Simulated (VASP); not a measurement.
# SnGeTe3 (R-3) in VASP: relaxation of cell and atoms with PBE

Aim: the relaxation of cell and atoms of SnGeTe3 with PBE.

Everything below comes from runs of VASP 6.6.1. Logs are shortened: lines on timing, memory, paths and dates and some standing lists are left out, and cuts for length are marked.

## 1. The crystal as given

It takes space group R-3 (No. 148, trigonal). Conventional cell: a = 7.000 Å, b = 7.000 Å, c = 20.400 Å, α = 90.00°, β = 90.00°, γ = 120.00°. Around Sn (site symmetry 3) lie 6 Te at 2.73 to 2.83 Å. Ge (site symmetry 3) has 1 Ge at 2.41 Å and 3 Te at 2.62 Å as nearest neighbours. Te (site symmetry 1) has 1 Ge at 2.62 Å and 2 Sn at 2.73 to 2.83 Å as nearest neighbours.

The cell was built by a generator and needn't be a form met in nature.

## 2. Relaxation of cell and atoms, PBE

INCAR reads:

```
  PREC = Normal
  ENCUT = 520
  EDIFF = 1E-4
  ISMEAR = 0
  SIGMA = 0.15
  LREAL = Auto
  LASPH = True
  NELM = 60
  ALGO = Fast
  ISIF = 3
  LWAVE = False
  LCHARG = False
  GGA = PE
  IBRION = 2
  NSW = 24
  EDIFFG = -0.08
```

KPOINTS reads:

```
regular mesh
0
Gamma
  3 3 3
```

POSCAR reads:

```
SnGeTe3
1.0
    3.5000000000      2.0207259400      6.8000000000
   -3.5000000000      2.0207259400      6.8000000000
    0.0000000000     -4.0414518800      6.8000000000
Sn Ge Te
2 2 6
Direct
    0.6670000000      0.6670000000      0.6670000000
    0.3330000000      0.3330000000      0.3330000000
    0.9410000000      0.9410000000      0.9410000000
    0.0590000000      0.0590000000      0.0590000000
    0.5450000000      0.2810000000      0.9280000000
    0.2810000000      0.9280000000      0.5450000000
    0.4550000000      0.7190000000      0.0720000000
    0.7190000000      0.0720000000      0.4550000000
    0.9280000000      0.5450000000      0.2810000000
    0.0720000000      0.4550000000      0.7190000000
```

Potentials or basis: VASP PAW PBE potentials, release 64 (Sn_d, Ge_d, Te).

Command:

```sh
$ cat potpaw_PBE.64/Sn_d/POTCAR potpaw_PBE.64/Ge_d/POTCAR potpaw_PBE.64/Te/POTCAR > POTCAR
$ mpirun -np 1 vasp_std > vasp.out
```

OUTCAR:

```text
PREC = Normal
   ENCUT = 520
   EDIFF = 1E-4
   ISMEAR = 0
   LREAL = Auto
   LASPH = True
   NELM = 60
   ISIF = 3
   GGA = PE
   IBRION = 2
   NSW = 24
   EDIFFG = -0.08

 ion  position               nearest neighbor table
   1  0.667  0.667  0.667-   7 2.73   8 2.73  10 2.73   5 2.83   9 2.83   6 2.83
   2  0.333  0.333  0.333-   5 2.73   6 2.73   9 2.73   7 2.83  10 2.83   8 2.83
   3  0.941  0.941  0.941-   4 2.41   6 2.62   9 2.62   5 2.62
   4  0.059  0.059  0.059-   3 2.41   8 2.62  10 2.62   7 2.62
   5  0.545  0.281  0.928-   3 2.62   2 2.73   1 2.83
   6  0.281  0.928  0.545-   3 2.62   2 2.73   1 2.83
   7  0.455  0.719  0.072-   4 2.62   1 2.73   2 2.83
   8  0.719  0.072  0.455-   4 2.62   1 2.73   2 2.83
   9  0.928  0.545  0.281-   3 2.62   2 2.73   1 2.83
  10  0.072  0.455  0.719-   4 2.62   1 2.73   2 2.83

  LATTYP: Found a trigonal (rhomboedric) cell.
 ALAT       =     7.9103307974
 COS(alpha) =     0.6084594081

  Lattice vectors:

 A1 = (   3.5000000000,   2.0207259400,   6.8000000000)
 A2 = (  -3.5000000000,   2.0207259400,   6.8000000000)
 A3 = (   0.0000000000,  -4.0414518800,   6.8000000000)

Analysis of symmetry for initial positions (statically):
=====================================================================
 Subroutine PRICEL returns:
 Original cell was already a primitive cell.

 Routine SETGRP: Setting up the symmetry group for a
 trigonal (rhombohedral) supercell.

 Subroutine GETGRP returns: Found  6 space group operations
 (whereof  6 operations were pure point group operations)
 out of a pool of 12 trial point group operations.

The static configuration has the point symmetry S_6 .

Analysis of symmetry for dynamics (positions and initial velocities):
=====================================================================
 Subroutine PRICEL returns:
 Original cell was already a primitive cell.

 Routine SETGRP: Setting up the symmetry group for a
 trigonal (rhombohedral) supercell.

 Subroutine GETGRP returns: Found  6 space group operations
 (whereof  6 operations were pure point group operations)
 out of a pool of 12 trial point group operations.

The dynamic configuration has the point symmetry S_6 .

 Subroutine INISYM returns: Found  6 space group operations
 (whereof  6 operations are pure point group operations),
 and found     1 'primitive' translations

----------------------------------------------------------------------------------------

                                     Primitive cell

  volume of cell :     288.5597

  direct lattice vectors                    reciprocal lattice vectors
     3.500000000  2.020725940  6.800000000     0.142857143  0.082478610  0.049019608
    -3.500000000  2.020725940  6.800000000    -0.142857143  0.082478610  0.049019608
     0.000000000 -4.041451880  6.800000000     0.000000000 -0.164957220  0.049019608

  length of vectors
     7.910330797  7.910330797  7.910330796     0.172086624  0.172086624  0.172086625

  position of ions in fractional coordinates (direct lattice)
     0.667000000  0.667000000  0.667000000
     0.333000000  0.333000000  0.333000000
     0.941000000  0.941000000  0.941000000
     0.059000000  0.059000000  0.059000000
     0.545000000  0.281000000  0.928000000
     0.281000000  0.928000000  0.545000000
     0.455000000  0.719000000  0.072000000
     0.719000000  0.072000000  0.455000000
     0.928000000  0.545000000  0.281000000
     0.072000000  0.455000000  0.719000000

  ion indices of the primitive-cell ions
   primitive index   ion index
                 1           1
                 2           2
                 3           3
                 4           4
                 5           5
                 6           6
                 7           7
                 8           8
                 9           9
                10          10

----------------------------------------------------------------------------------------

 KPOINTS: regular mesh

Automatic generation of k-mesh.
 Grid dimensions read from file:
 generate k-points for:    3    3    3

 Generating k-lattice:

  Cartesian coordinates                     Fractional coordinates (reciprocal lattice)
     0.047619048  0.027492870  0.016339869     0.333333333  0.000000000  0.000000000
    -0.047619048  0.027492870  0.016339869     0.000000000  0.333333333  0.000000000
     0.000000000 -0.054985740  0.016339869     0.000000000  0.000000000  0.333333333

  Length of vectors
     0.057362208  0.057362208  0.057362208

  Shift w.r.t. Gamma in fractional coordinates (k-lattice)
     0.000000000  0.000000000  0.000000000

 Subroutine IBZKPT returns following result:
 ===========================================

 Found      6 irreducible k-points:

 Following reciprocal coordinates:
            Coordinates               Weight
  0.000000  0.000000  0.000000      1.000000
  0.333333  0.000000 -0.000000      6.000000
  0.333333  0.333333 -0.000000      6.000000
 -0.333333  0.333333  0.000000      6.000000
  0.333333  0.333333  0.333333      2.000000
 -0.333333  0.333333  0.333333      6.000000
   k-points           NKPTS =      6   k-points in BZ     NKDIM =      6   number of bands    NBANDS=     55
   number of dos      NEDOS =    301   number of ions     NIONS =     10
   total plane-waves  NPLWV = 110592
   dimension x,y,z NGX =    48 NGY =   48 NGZ =   48
   dimension x,y,z NGXF=    96 NGYF=   96 NGZF=   96
   ions per type =               2   2   6
   NGX,Y,Z   is equivalent  to a cutoff of  10.09, 10.09, 10.09 a.u.
   NGXF,Y,Z  is equivalent  to a cutoff of  20.18, 20.18, 20.18 a.u.
 SYSTEM =  unknown system
   PREC   = normal    normal or accurate (medium, high low for compatibility)
   ISTART =      0    job   : 0-new  1-cont  2-samecut
   ICHARG =      2    charge: 1-file 2-atom 10-const
   ISPIN  =      1    spin polarized calculation?
   LNONCOLLINEAR =      F non collinear calculations
   LSORBIT =      F    spin-orbit coupling
   LASPH  =      T    aspherical Exc in radial PAW
   ENCUT  =  520.0 eV  38.22 Ry    6.18 a.u.  14.71 14.71 14.71*2*pi/ulx,y,z
   NELM   =     60;   NELMIN=  2; NELMDL= -5     # of ELM steps
   EDIFF  = 0.1E-03   stopping-criterion for ELM
   LREAL  =      T    real-space projection
   EDIFFG = -.8E-01   stopping-criterion for IOM
   NSW    =     24    number of steps for IOM
   IBRION =      2    ionic relax: 0-MD 1-quasi-New 2-CG
   NFREE  =      1    steps in history (QN), initial steepest desc. (CG)
   ISIF   =      3    stress and relaxation
   ISYM   =      2    0-nonsym 1-usesym 2-fastsym
   POTIM  = 0.5000    time-step for ionic-motion
   TEBEG  =    0.0;   TEEND  =   0.0 temperature during run
   PSTRESS=    0.0 pullay stress
   NELECT =      92.0000    total number of electrons
   NUPDOWN=      -1.0000    fix difference up-down
   EMIN   =  10.00;   EMAX   =-10.00  energy-range for DOS
   EFERMI =   0.00;   METHOD = LEGACY
   ISMEAR =     0;   SIGMA  =   0.15  broadening in eV -4-tet -1-fermi 0-gaus
   EFERMI_NEDOS =   21; number of points for ismear=-14 and -15
   IALGO  =     68    algorithm
   IMIX   =      4    mixing-type and parameters
     AMIX     =   0.40;   BMIX     =  1.00
     AMIX_MAG =   1.60;   BMIX_MAG =  1.00
  volume/ion in A,a.u.               =      28.86       194.73
  Fermi-wavevector in a.u.,A,eV,Ry     =   1.118387  2.113446 17.018034  1.250790
  Thomas-Fermi vector in A             =   2.255018
   LORBIT       =      0    0 simple, 1 ext, 2 COOP (PROOUT), +10 PAW based schemes
   GGA     = PE    functional components
   LHFCALC =     F    Hartree Fock is set to
   AEXX    =    0.0000 exact exchange contribution
   IVDW    =     0    specifies the selected vdW correction
   LEPSILON=     F    determine dielectric tensor
   LRPA    =     F    only Hartree local field effects (RPA)
 conjugate gradient relaxation of ions
 non-spin polarized calculation
 RMM-DIIS sequential band-by-band and
 Gauss-broadening in eV      SIGMA  =   0.15
  energy-cutoff  :      520.00
  volume of cell :      288.56
 maximum number of plane-waves:      7795
   NGX = 29   NGY = 29   NGZ = 29

--------------------------------------- Ionic step        1  -------------------------------------------

 number of electron      91.9999985 magnetization

 Free energy of the ion-electron system (eV)
  ---------------------------------------------------
  ext. energy  EPLUGINS =         0.00000000
  ---------------------------------------------------
  free energy    TOTEN  =       -33.88848506 eV

  energy without entropy =      -33.83742807  energy(sigma->0) =      -33.86295656

 E-fermi :   6.9697     XC(G=0):  -9.5248

 val. band max:        6.8675153301   @ k =  -0.3333   0.3333   0.3333
 cond. band min:       7.0168283540   @ k =   0.3333   0.3333   0.3333
 fundamental gap:      0.1493130238
 Fermi energy:         6.9697120288

 k-point     1 :       0.0000    0.0000    0.0000
  band No.  band energies     occupation
      1     -18.4633      2.00000
      2     -18.3736      2.00000
      3     -18.3736      2.00000
      4     -18.3728      2.00000
      5     -18.3728      2.00000
      6     -18.3573      2.00000
[... 462 lines left out ...]
  FREE ENERGIE OF THE ION-ELECTRON SYSTEM (eV)
  ---------------------------------------------------
  free  energy   TOTEN  =       -36.3128807594 eV

  energy  without entropy=      -36.2635075905  energy(sigma->0) =      -36.28819417

[... ionic steps 4 to 9 ...]

--------------------------------------- Ionic step       10  -------------------------------------------

 number of electron      91.9999998 magnetization

------------------------ aborting loop because EDIFF is reached ----------------------------------------

  FORCE on cell =-STRESS in cart. coord.  units (eV):
  Direction    XX          YY          ZZ          XY          YZ          ZX
  --------------------------------------------------------------------------------------
  -------------------------------------------------------------------------------------
  Total        0.2192843      0.2192843     -0.5007368     -0.0000001      0.0000000      0.0000000
  in kB        1.0299623      1.0299623     -2.3519234     -0.0000003      0.0000000      0.0000000
  external PRESSURE =      -0.0973329 kB  Pullay stress =       0.0000000 kB
[... 73 lines left out ...]
  energy  without entropy=      -36.9824006451  energy(sigma->0) =      -37.00217889

--------------------------------------- Ionic step       12  -------------------------------------------

 number of electron      92.0000005 magnetization

 Free energy of the ion-electron system (eV)
  ---------------------------------------------------
  ext. energy  EPLUGINS =         0.00000000
  ---------------------------------------------------
  free energy    TOTEN  =       -37.02789820 eV

  energy without entropy =      -36.98776677  energy(sigma->0) =      -37.00783248

 E-fermi :   4.5981     XC(G=0):  -8.7829

 val. band max:        4.5012168146   @ k =  -0.3333   0.3333   0.0000
 cond. band min:       4.6924415386   @ k =   0.3333   0.3333  -0.0000
 fundamental gap:      0.1912247240
 Fermi energy:         4.5981026824

 k-point     1 :       0.0000    0.0000    0.0000
  band No.  band energies     occupation
      1     -20.4277      2.00000
      2     -20.3503      2.00000
      3     -20.3503      2.00000
      4     -20.3298      2.00000
      5     -20.3298      2.00000
      6     -20.3155      2.00000
[... 374 lines left out ...]
  FREE ENERGIE OF THE ION-ELECTRON SYSTEM (eV)
  ---------------------------------------------------
  free  energy   TOTEN  =       -37.0278981968 eV

  energy  without entropy=      -36.9877667652  energy(sigma->0) =      -37.00783248

 reached required accuracy - stopping structural energy minimisation
```

Wall time 7.5 min (1 thread of Intel Xeon Platinum 8488C (Sapphire Rapids), shared host); peak memory 0.38 GiB.

Results:

```yaml
Free_energy: -37.0279 eV
Relaxed_volume: 34.28 Å³/atom
Relaxed_cell: a = 8.607 Å, b = 8.607 Å, c = 8.607 Å, α = 49.86°, β = 49.86°, γ = 49.86°
Space_group_after_relaxing_to_0.05_Å: R-3 (No. 148)
Energy_gained_by_relaxing: 313.9 meV/atom
Ionic_steps: 12
Pressure_after_relaxing: 0.1 GPa
Largest_force_after_relaxing: 0.057 eV/Å
Band_gap_on_the_k_mesh: none (metal or under the smearing width)
```

Forces in eV/Å, atoms in the order of the input:
```
Sn   0.000  0.000  0.010
Sn   0.000  0.000 -0.010
Ge   0.000  0.000 -0.011
Ge   0.000  0.000  0.011
Te   0.014  0.021 -0.051
Te   0.011 -0.023 -0.051
Te  -0.014 -0.021  0.051
Te  -0.011  0.023  0.051
Te  -0.025  0.002 -0.051
Te   0.025 -0.002  0.051
```

Stress tensor (GPa, compression positive):
```
0.05 0.00 0.00
0.00 0.05 0.00
0.00 0.00 0.17
```

The path:
| step | energy change (eV) | largest force (eV/Å) | pressure (GPa) | volume (Å³) |
| --- | --- | --- | --- | --- |
| 1 | 0.0000 | 2.3847 | 12.08 | 288.56 |
| 2 | -1.8485 | 0.8182 | -4.19 | 389.28 |
| 3 | -2.4244 | 0.8241 | -0.84 | 349.22 |
| 4 | -2.4245 | 0.8448 | -0.41 | 347.93 |
| 5 | -2.7415 | 0.7024 | -0.52 | 345.28 |
| 6 | -3.0470 | 0.6933 | 0.25 | 340.00 |
| 7 | -3.0504 | 0.7087 | 0.36 | 339.18 |
| 8 | -3.1176 | 0.1284 | -0.21 | 342.91 |
| 9 | -3.1176 | 0.1318 | -0.15 | 342.94 |
| 10 | -3.1316 | 0.0969 | -0.01 | 341.11 |
| 11 | -3.1335 | 0.1340 | 0.28 | 339.73 |
| 12 | -3.1394 | 0.0574 | 0.09 | 342.79 |

Final structure:
```xyz
10
Lattice="3.6280 2.0946 7.5182 -3.6280 2.0946 7.5182 0.0000 -4.1892 7.5182" Properties=species:S:1:pos:R:3 pbc="T T T"
Sn    0.0000    0.0000   14.9939
Sn    0.0000    0.0000    7.5606
Ge    0.0000    0.0000   21.3241
Ge    0.0000    0.0000    1.2304
Te    1.1276   -2.1326   13.0332
Te   -2.4107    0.0898   13.0332
Te   -1.1276    2.1326    9.5213
Te    2.4107   -0.0898    9.5213
Te    1.2831    2.0428   13.0332
Te   -1.2831   -2.0428    9.5213
```

Caveat: the k mesh is coarse (spacing up to 0.36 Å⁻¹), so the values aren't converged; the volume moved by over 15 % at a fixed basis, so the end points are rough; the relaxation stopped at a loose force limit of 0.08 eV/Å, so its end isn't a converged minimum.
